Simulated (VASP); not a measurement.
Level of theory: PBE GGA, VASP's PBE PAW potentials (set 64) (plane waves; VASP).

VASP ran on this input.

**KPOINTS**
```
Automatic mesh
0
Gamma
  1 1 1
```

INCAR:
```
! general
SYSTEM =Sr8Ti8O24
PREC   =Normal
ENCUT  =400
LREAL  =Auto
LASPH  =.TRUE.
SYMPREC=1E-4

! electronic loop
EDIFF  =1E-6
NELM   =100
NELMIN =4
ALGO   =Fast
LMAXMIX=4

! smearing
ISMEAR =0
SIGMA  =0.05

! functional
GGA    =PE

! output
LWAVE  =.TRUE.
LCHARG =.FALSE.
LORBIT =11
LVHAR  =.TRUE.
```

**POSCAR**
```
Sr8Ti8O24
7.892820
  0.9999999723   0.0000000000   0.0000000000
  0.0000000000   0.9999999723   0.0000000000
  0.0000000000   0.0000000000   0.9999999723
Sr Ti O
8 8 24
Cartesian
  0.0000000000   0.0000000000   0.0000000000
  0.0000000000   0.0000000000   0.4999999861
  0.0000000000   0.4999999861   0.0000000000
  0.0000000000   0.4999999861   0.4999999861
  0.4999999861   0.0000000000   0.0000000000
  0.4999999861   0.0000000000   0.4999999861
  0.4999999861   0.4999999861   0.0000000000
  0.4999999861   0.4999999861   0.4999999861
  0.2499999931   0.2499999931   0.2499999931
  0.2499999931   0.2499999931   0.7499999792
  0.2499999931   0.7499999792   0.2499999931
  0.2499999931   0.7499999792   0.7499999792
  0.7499999792   0.2499999931   0.2499999931
  0.7499999792   0.2499999931   0.7499999792
  0.7499999792   0.7499999792   0.2499999931
  0.7499999792   0.7499999792   0.7499999792
  0.2499999931   0.0000000000   0.2499999931
  0.0000000000   0.2499999931   0.2499999931
  0.2499999931   0.2499999931   0.0000000000
  0.2499999931   0.0000000000   0.7499999792
  0.0000000000   0.2499999931   0.7499999792
  0.2499999931   0.2499999931   0.4999999861
  0.2499999931   0.4999999861   0.2499999931
  0.0000000000   0.7499999792   0.2499999931
  0.2499999931   0.7499999792   0.0000000000
  0.2499999931   0.4999999861   0.7499999792
  0.0000000000   0.7499999792   0.7499999792
  0.2499999931   0.7499999792   0.4999999861
  0.7499999792   0.0000000000   0.2499999931
  0.4999999861   0.2499999931   0.2499999931
  0.7499999792   0.2499999931   0.0000000000
  0.7499999792   0.0000000000   0.7499999792
  0.4999999861   0.2499999931   0.7499999792
  0.7499999792   0.2499999931   0.4999999861
  0.7499999792   0.4999999861   0.2499999931
  0.4999999861   0.7499999792   0.2499999931
  0.7499999792   0.7499999792   0.0000000000
  0.7499999792   0.4999999861   0.7499999792
  0.4999999861   0.7499999792   0.7499999792
  0.7499999792   0.7499999792   0.4999999861
```

POTCAR, in this order: Sr_sv Ti O (PBE.64 set). Program: vasp_gam. Read from the step before: WAVECAR.

The resulting files:

File OSZICAR:
```
       N       E                     dE             d eps       ncg     rms          rms(c)
DAV:   1    -0.311766102937E+03   -0.31177E+03   -0.51260E-04   414   0.179E-02    0.438E-03
RMM:   2    -0.311766103665E+03   -0.72837E-06   -0.73452E-06   244   0.660E-03    0.249E-03
RMM:   3    -0.311766103761E+03   -0.95522E-07   -0.16271E-06   229   0.308E-03    0.128E-03
RMM:   4    -0.311766103824E+03   -0.62548E-07   -0.23667E-07   183   0.140E-03
   1 F= -.31176610E+03 E0= -.31176610E+03  d E =-.791427E-12
```

OUTCAR:
```
------------------------ aborting loop because EDIFF is reached ----------------------------------------
  FORCE on cell =-STRESS in cart. coord.  units (eV):
  Direction    XX          YY          ZZ          XY          YZ          ZX
  --------------------------------------------------------------------------------------
  Total       -6.9861148     -6.9861148     -6.9861148      0.0000000     -0.0000000      0.0000000
  in kB      -22.7640610    -22.7640610    -22.7640610      0.0000000     -0.0000000      0.0000000
  external PRESSURE =     -22.7640610 kB  Pullay stress =       0.0000000 kB
  volume of cell :      491.70
      direct lattice vectors                 reciprocal lattice vectors
     7.892819781  0.000000000  0.000000000     0.126697432  0.000000000  0.000000000
     0.000000000  7.892819781  0.000000000     0.000000000  0.126697432  0.000000000
     0.000000000  0.000000000  7.892819781     0.000000000  0.000000000  0.126697432
 POSITION                                       TOTAL-FORCE (eV/Angst)
 -----------------------------------------------------------------------------------
      0.00000      0.00000      0.00000        -0.000000     -0.000000     -0.000000
      0.00000      0.00000      3.94641        -0.000000     -0.000000      0.000000
      0.00000      3.94641      0.00000        -0.000000      0.000000     -0.000000
      0.00000      3.94641      3.94641        -0.000000     -0.000000      0.000000
      3.94641      0.00000      0.00000        -0.000000     -0.000000     -0.000000
      3.94641      0.00000      3.94641         0.000000     -0.000000     -0.000000
      3.94641      3.94641      0.00000        -0.000000      0.000000      0.000000
      3.94641      3.94641      3.94641        -0.000000     -0.000000      0.000000
      1.97320      1.97320      1.97320         0.000000     -0.000000      0.000000
      1.97320      1.97320      5.91961         0.000000      0.000000      0.000000
      1.97320      5.91961      1.97320        -0.000000      0.000000     -0.000000
      1.97320      5.91961      5.91961         0.000000     -0.000000     -0.000000
      5.91961      1.97320      1.97320        -0.000000     -0.000000     -0.000000
      5.91961      1.97320      5.91961        -0.000000     -0.000000     -0.000000
      5.91961      5.91961      1.97320        -0.000000      0.000000      0.000000
      5.91961      5.91961      5.91961        -0.000000     -0.000000      0.000000
      1.97320      0.00000      1.97320         0.000000     -0.000000      0.000000
      0.00000      1.97320      1.97320        -0.000000      0.000000     -0.000000
      1.97320      1.97320      0.00000         0.000000      0.000000      0.000000
      1.97320      0.00000      5.91961         0.000000     -0.000000     -0.000000
      0.00000      1.97320      5.91961        -0.000000      0.000000      0.000000
      1.97320      1.97320      3.94641         0.000000      0.000000     -0.000000
      1.97320      3.94641      1.97320         0.000000      0.000000     -0.000000
      0.00000      5.91961      1.97320        -0.000000     -0.000000      0.000000
      1.97320      5.91961      0.00000         0.000000     -0.000000     -0.000000
      1.97320      3.94641      5.91961        -0.000000     -0.000000      0.000000
      0.00000      5.91961      5.91961        -0.000000      0.000000     -0.000000
      1.97320      5.91961      3.94641         0.000000     -0.000000     -0.000000
      5.91961      0.00000      1.97320         0.000000     -0.000000      0.000000
      3.94641      1.97320      1.97320        -0.000000     -0.000000     -0.000000
      5.91961      1.97320      0.00000        -0.000000      0.000000     -0.000000
      5.91961      0.00000      5.91961         0.000000     -0.000000     -0.000000
      3.94641      1.97320      5.91961         0.000000     -0.000000      0.000000
      5.91961      1.97320      3.94641        -0.000000      0.000000      0.000000
      5.91961      3.94641      1.97320         0.000000     -0.000000     -0.000000
      3.94641      5.91961      1.97320         0.000000      0.000000     -0.000000
      5.91961      5.91961      0.00000        -0.000000     -0.000000     -0.000000
      5.91961      3.94641      5.91961         0.000000      0.000000      0.000000
      3.94641      5.91961      5.91961        -0.000000      0.000000     -0.000000
      5.91961      5.91961      3.94641        -0.000000      0.000000     -0.000000
 -----------------------------------------------------------------------------------
    total drift:                                0.000000      0.000000      0.000000
  FREE ENERGIE OF THE ION-ELECTRON SYSTEM (eV)
  ---------------------------------------------------
  free  energy   TOTEN  =      -311.7661038235 eV

  energy  without entropy=     -311.7661038235  energy(sigma->0) =     -311.76610382

 total charge

# of ion       s       p       d       tot
------------------------------------------
    1        1.996   5.788   0.181   7.965
    2        1.996   5.788   0.181   7.965
    3        1.996   5.788   0.181   7.965
    4        1.996   5.788   0.181   7.965
    5        1.996   5.788   0.181   7.965
    6        1.996   5.788   0.181   7.965
    7        1.996   5.788   0.181   7.965
    8        1.996   5.788   0.181   7.965
    9        0.525   1.212   2.479   4.216
   10        0.525   1.212   2.479   4.216
   11        0.525   1.212   2.479   4.216
   12        0.525   1.212   2.479   4.216
   13        0.525   1.212   2.479   4.216
   14        0.525   1.212   2.479   4.216
   15        0.525   1.212   2.479   4.216
   16        0.525   1.212   2.479   4.216
   17        1.583   3.499   0.000   5.082
   18        1.583   3.499   0.000   5.082
   19        1.583   3.499   0.000   5.082
   20        1.583   3.499   0.000   5.082
   21        1.583   3.499   0.000   5.082
   22        1.583   3.499   0.000   5.082
   23        1.583   3.499   0.000   5.082
   24        1.583   3.499   0.000   5.082
   25        1.583   3.499   0.000   5.082
   26        1.583   3.499   0.000   5.082
   27        1.583   3.499   0.000   5.082
   28        1.583   3.499   0.000   5.082
   29        1.583   3.499   0.000   5.082
   30        1.583   3.499   0.000   5.082
   31        1.583   3.499   0.000   5.082
   32        1.583   3.499   0.000   5.082
   33        1.583   3.499   0.000   5.082
   34        1.583   3.499   0.000   5.082
   35        1.583   3.499   0.000   5.082
   36        1.583   3.499   0.000   5.082
   37        1.583   3.499   0.000   5.082
   38        1.583   3.499   0.000   5.082
   39        1.583   3.499   0.000   5.082
   40        1.583   3.499   0.000   5.082
--------------------------------------------------
tot         58.155 139.981  21.279 219.415
```
(Selected blocks of OUTCAR.)

At this cut-off the stress carries a Pulay error, which pulls relaxed volumes low. The supercell is sampled at Γ alone, which is coarse: total energies, pressure and levels can be off, energies of defects by several tenths of an eV.

The cell is a 2×2×2 supercell of cubic perovskite SrTiO3 (Pm-3m), the phase found at room temperature. The forces vanish by symmetry, which doesn't show that the structure is stable against distortion.
